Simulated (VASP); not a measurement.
Calculation: PBEsol GGA, VASP's PBE PAW potentials (set 64) (plane waves; VASP).

A VASP calculation is set up with these files.

**KPOINTS**
```
Automatic
0
gamma
6 6 6
0 0 0
```

File POSCAR:
```
Ga2O3
1
    4.7605268596    -2.5280133958    -0.0042027603
    4.7605268596     2.5280133958    -0.0042027603
    3.4217407157     0.0000000000     4.1647542790
Ga O
4 6
Direct
  0.8558658125   0.8558658125   0.8558658125
  0.3558658125   0.3558658125   0.3558658125
  0.1441341875   0.1441341875   0.1441341875
  0.6441341875   0.6441341875   0.6441341875
  0.4471710976   0.0528289024   0.7500000000
  0.0528289024   0.7500000000   0.4471710976
  0.5528289024   0.9471710976   0.2500000000
  0.2500000000   0.5528289024   0.9471710976
  0.9471710976   0.2500000000   0.5528289024
  0.7500000000   0.4471710976   0.0528289024
```

INCAR:
```
SYSTEM = Ga2O3
PREC = Accurate
ENCUT = 620
EDIFF = 1E-6
NELM = 100
ALGO = Normal
LREAL = .FALSE.
LASPH = .TRUE.
ISMEAR = 0
SIGMA = 0.05
GGA = PS
LMAXMIX = 4
LWAVE = .FALSE.
LCHARG = .FALSE.
IBRION = 2
ISIF = 4
NSW = 40
EDIFFG = -0.005
```

POTCAR, in this order: Ga_d O (PBE.64 set). Program: vasp_std.

The resulting files:

### OSZICAR
```
       N       E                     dE             d eps       ncg     rms          rms(c)
DAV:   1     0.128232633692E+04    0.12823E+04   -0.45202E+04  3840   0.349E+03
DAV:   2     0.225316189805E+03   -0.10570E+04   -0.10141E+04  3400   0.888E+02
DAV:   3    -0.471771641841E+02   -0.27249E+03   -0.26558E+03  3892   0.287E+02
DAV:   4    -0.702295723592E+02   -0.23052E+02   -0.22821E+02  4172   0.888E+01
DAV:   5    -0.711342777339E+02   -0.90471E+00   -0.90210E+00  4400   0.176E+01    0.155E+01
DAV:   6    -0.638117783716E+02    0.73225E+01   -0.29358E+01  6008   0.599E+01    0.473E+00
DAV:   7    -0.638592514776E+02   -0.47473E-01   -0.23529E+00  3676   0.892E+00    0.312E+00
DAV:   8    -0.637956664171E+02    0.63585E-01   -0.43918E-01  4652   0.478E+00    0.112E+00
DAV:   9    -0.637712039656E+02    0.24462E-01   -0.14171E-01  5276   0.409E+00    0.142E-01
DAV:  10    -0.637719933087E+02   -0.78934E-03   -0.86715E-03  4380   0.877E-01    0.422E-02
DAV:  11    -0.637720721481E+02   -0.78839E-04   -0.92904E-04  4192   0.367E-01    0.247E-02
DAV:  12    -0.637720788628E+02   -0.67147E-05   -0.14459E-04  4128   0.102E-01    0.141E-02
DAV:  13    -0.637720788988E+02   -0.35921E-07   -0.21441E-05  4468   0.258E-02    0.209E-03
DAV:  14    -0.637720787007E+02    0.19802E-06   -0.12282E-06  2432   0.810E-03
   1 F= -.63772079E+02 E0= -.63772079E+02  d E =-.637721E+02
       N       E                     dE             d eps       ncg     rms          rms(c)
DAV:   1    -0.637741135924E+02   -0.20347E-02   -0.71510E-02  3484   0.157E+00    0.291E-01
DAV:   2    -0.637731831538E+02    0.93044E-03   -0.25112E-03  4240   0.541E-01    0.176E-01
DAV:   3    -0.637725604698E+02    0.62268E-03   -0.58138E-04  4476   0.304E-01    0.115E-02
DAV:   4    -0.637725841078E+02   -0.23638E-04   -0.26251E-04  3636   0.124E-01    0.818E-03
DAV:   5    -0.637725834381E+02    0.66971E-06   -0.92679E-06  4424   0.291E-02
   2 F= -.63772583E+02 E0= -.63772583E+02  d E =-.504737E-03
       N       E                     dE             d eps       ncg     rms          rms(c)
DAV:   1    -0.637727963387E+02   -0.21223E-03   -0.84974E-03  3420   0.541E-01    0.100E-01
DAV:   2    -0.637726845411E+02    0.11180E-03   -0.29586E-04  4292   0.185E-01    0.605E-02
DAV:   3    -0.637726103789E+02    0.74162E-04   -0.70291E-05  4444   0.105E-01    0.395E-03
DAV:   4    -0.637726132095E+02   -0.28305E-05   -0.31632E-05  3628   0.431E-02    0.282E-03
DAV:   5    -0.637726131003E+02    0.10916E-06   -0.86963E-07  2144   0.104E-02
   3 F= -.63772613E+02 E0= -.63772613E+02  d E =-.534400E-03
       N       E                     dE             d eps       ncg     rms          rms(c)
DAV:   1    -0.637726149576E+02   -0.17481E-05   -0.71018E-05  3472   0.497E-02    0.908E-03
DAV:   2    -0.637726140812E+02    0.87641E-06   -0.23375E-06  2844   0.181E-02
   4 F= -.63772614E+02 E0= -.63772614E+02  d E =-.535380E-03
       N       E                     dE             d eps       ncg     rms          rms(c)
DAV:   1    -0.637726438646E+02   -0.28907E-04   -0.17292E-03  3408   0.244E-01    0.455E-02
DAV:   2    -0.637726206872E+02    0.23177E-04   -0.55339E-05  4348   0.794E-02    0.273E-02
DAV:   3    -0.637726056301E+02    0.15057E-04   -0.13384E-05  4368   0.469E-02    0.171E-03
DAV:   4    -0.637726062411E+02   -0.61105E-06   -0.65908E-06  3400   0.196E-02
   5 F= -.63772606E+02 E0= -.63772606E+02  d E =-.527540E-03
       N       E                     dE             d eps       ncg     rms          rms(c)
DAV:   1    -0.637726254767E+02   -0.19847E-04   -0.61710E-04  3404   0.146E-01    0.270E-02
DAV:   2    -0.637726175688E+02    0.79078E-05   -0.22203E-05  4200   0.513E-02    0.163E-02
DAV:   3    -0.637726122132E+02    0.53557E-05   -0.49076E-06  3892   0.281E-02    0.104E-03
DAV:   4    -0.637726124140E+02   -0.20081E-06   -0.22620E-06  2808   0.118E-02
   6 F= -.63772612E+02 E0= -.63772612E+02  d E =-.533713E-03
       N       E                     dE             d eps       ncg     rms          rms(c)
DAV:   1    -0.637726141225E+02   -0.19094E-05   -0.45145E-05  3412   0.393E-02    0.737E-03
DAV:   2    -0.637726135037E+02    0.61879E-06   -0.12964E-06  2628   0.133E-02
   7 F= -.63772614E+02 E0= -.63772614E+02  d E =-.534803E-03
       N       E                     dE             d eps       ncg     rms          rms(c)
DAV:   1    -0.637726342867E+02   -0.20164E-04   -0.91592E-03  4344   0.456E-01    0.180E-02
DAV:   2    -0.637726533828E+02   -0.19096E-04   -0.23157E-04  4664   0.103E-01    0.991E-03
DAV:   3    -0.637726518061E+02    0.15768E-05   -0.39890E-06  3592   0.162E-02    0.169E-03
DAV:   4    -0.637726518565E+02   -0.50459E-07   -0.11459E-06  2048   0.867E-03
   8 F= -.63772652E+02 E0= -.63772652E+02  d E =-.383528E-04
       N       E                     dE             d eps       ncg     rms          rms(c)
DAV:   1    -0.637726531961E+02   -0.13900E-05   -0.75258E-03  4348   0.413E-01    0.162E-02
DAV:   2    -0.637726686464E+02   -0.15450E-04   -0.18795E-04  4632   0.943E-02    0.907E-03
DAV:   3    -0.637726672967E+02    0.13497E-05   -0.33984E-06  3356   0.153E-02    0.145E-03
DAV:   4    -0.637726673551E+02   -0.58360E-07   -0.10941E-06  2036   0.860E-03
   9 F= -.63772667E+02 E0= -.63772667E+02  d E =-.538513E-04
```

### OUTCAR
```
------------------------ aborting loop because EDIFF is reached ----------------------------------------
  FORCE on cell =-STRESS in cart. coord.  units (eV):
  Direction    XX          YY          ZZ          XY          YZ          ZX
  --------------------------------------------------------------------------------------
  Total       -4.0034001     -4.0128958     -4.0119161      0.0000000     -0.0000000      0.0030488
  in kB      -63.9397475    -64.0914069    -64.0757596      0.0000000     -0.0000000      0.0486936
  external PRESSURE =     -64.0356380 kB  Pullay stress =       0.0000000 kB
  volume of cell :      100.32
      direct lattice vectors                 reciprocal lattice vectors
     4.769640121 -2.525202680  0.000428144     0.104837468 -0.198003908 -0.086400884
     4.769640121  2.525202680  0.000428144     0.104837468  0.198003908 -0.086400884
     3.432342436  0.000000000  4.164750067    -0.000021555 -0.000000000  0.240128211
 POSITION                                       TOTAL-FORCE (eV/Angst)
 -----------------------------------------------------------------------------------
     11.10035      0.00000      3.56468        -0.000598      0.000000     -0.000192
      4.61453      0.00000      1.48188        -0.000598      0.000000     -0.000192
      1.87128      0.00000      0.60093         0.000598      0.000000      0.000192
      8.35709      0.00000      2.68373         0.000598      0.000000      0.000192
      4.95908     -0.99592      3.12378        -0.000000      0.002393     -0.000000
      5.36402      1.76056      1.86280         0.000634     -0.001196     -0.001973
      8.01255      0.99592      1.04183        -0.000000     -0.002393     -0.000000
      7.08019      0.76464      3.94517         0.000634      0.001196     -0.001973
      7.60761     -1.76056      2.30281        -0.000634      0.001196      0.001973
      5.89143     -0.76464      0.22043        -0.000634     -0.001196      0.001973
 -----------------------------------------------------------------------------------
    total drift:                                0.000000      0.000000      0.000000
  FREE ENERGIE OF THE ION-ELECTRON SYSTEM (eV)
  ---------------------------------------------------
  free  energy   TOTEN  =       -63.7726673551 eV

  energy  without entropy=      -63.7726673551  energy(sigma->0) =      -63.77266736

 reached required accuracy - stopping structural energy minimisation
```
(Selected blocks of OUTCAR.)

CONTCAR:
```
Ga2O3
   1.00000000000000
     4.7696401207090151   -2.5252026801507319    0.0004281437630744
     4.7696401207090151    2.5252026801507319    0.0004281437630744
     3.4323424364934469    0.0000000000000000    4.1647500673950084
  Ga              O
     4     6
Direct
     0.8557406720030282    0.8557406720030282    0.8557406720025867
     0.3557406720030283    0.3557406720030283    0.3557406720025869
     0.1442593279969717    0.1442593279969717    0.1442593279974131
     0.6442593279969718    0.6442593279969718    0.6442593279974133
     0.4471951834987953    0.0528048165012047    0.7500000000000000
     0.0528048165011998    0.7499999999999949    0.4471951834988012
     0.5528048165012048    0.9471951834987952    0.2500000000000000
     0.2499999999999950    0.5528048165011999    0.9471951834988011
     0.9471951834988001    0.2500000000000049    0.5528048165011989
     0.7500000000000051    0.4471951834988003    0.0528048165011988
```

The compound is Ga2O3 in the corundum structure, the metastable α form; monoclinic β is stable. This cell is one point of a volume scan, at 1.03 of the reference volume. Symmetry was kept, so distortions that lower it aren't found.
